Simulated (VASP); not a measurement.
```yaml
crystal:
  lattice:
    - [1.72579, 0.99638, 4.98834]
    - [-1.72579, 0.99638, 4.98834]
    - [0.00000, -1.99277, 4.98834]
  atoms:
    - { symbol: Na, position: [0.49653, 0.49653, 0.49653] }
    - { symbol: C, position: [0.99868, 0.99868, 0.99868] }
    - { symbol: N, position: [0.07782, 0.07782, 0.07782] }
    - { symbol: O, position: [0.91697, 0.91697, 0.91697] }
```

Calculation: LDA (Ceperley-Alder, Perdew-Zunger), VASP's LDA PAW potentials (set 64) (plane waves; VASP). Run with 520 eV cut-off, 8×8×8 Γ-centred mesh, tetrahedra with Blöchl corrections, potentials Na_pv C N O.

The cores are frozen, which limits the accuracy of field gradients.

Question: Give the principal components of the electric field gradient (V/Å²) and the asymmetry η at each nucleus.

Answer: 
| atom | Vxx | Vyy | Vzz | η |
|---|---|---|---|---|
| Na1 | -1.8 | -1.8 | 3.7 | 0.00 |
| C2 | 22.3 | 22.3 | -44.6 | 0.00 |
| N3 | 10.2 | 10.2 | -20.5 | 0.00 |
| O4 | -53.0 | -53.0 | 106.0 | 0.00 |

The structure comes from a computed database's NaCNO entry (R3m); how it stands against other phases isn't given here. It was relaxed first, which changed the volume by -13 %.
